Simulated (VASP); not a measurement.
Given:

```yaml
crystal:
  lattice:
    - [1.63057, -2.82423, 0.00000]
    - [1.63057, 2.82423, 0.00000]
    - [0.00000, 0.00000, 5.27084]
  atoms:
    - { symbol: Zn, position: [0.66667, 0.33333, 0.50156] }
    - { symbol: Zn, position: [0.33333, 0.66667, 0.00156] }
    - { symbol: O, position: [0.66667, 0.33333, 0.88044] }
    - { symbol: O, position: [0.33333, 0.66667, 0.38044] }
```

The numbers are results of PBE GGA with D3 dispersion (Becke-Johnson damping), VASP's PBE PAW potentials (set 64) (plane waves; VASP), not measurements. Settings: 520 eV cut-off, 9×9×5 Γ-centred mesh, tetrahedra with Blöchl corrections, potentials Zn O.

The cores are frozen, which limits the accuracy of field gradients.

Problem. Give the principal components of the electric field gradient (V/Å²) and the asymmetry η at each nucleus.

Solution. 
| atom | Vxx | Vyy | Vzz | η |
|---|---|---|---|---|
| Zn1 | -2.2 | -2.2 | 4.5 | 0.00 |
| Zn2 | -2.2 | -2.2 | 4.5 | 0.00 |
| O3 | 0.4 | 0.4 | -0.8 | 0.01 |
| O4 | 0.4 | 0.4 | -0.8 | 0.01 |

The compound is ZnO in the wurtzite structure. It was relaxed first. Every atom sits on a threefold axis, so η is zero by symmetry; the 0.01 at oxygen is numerical noise.
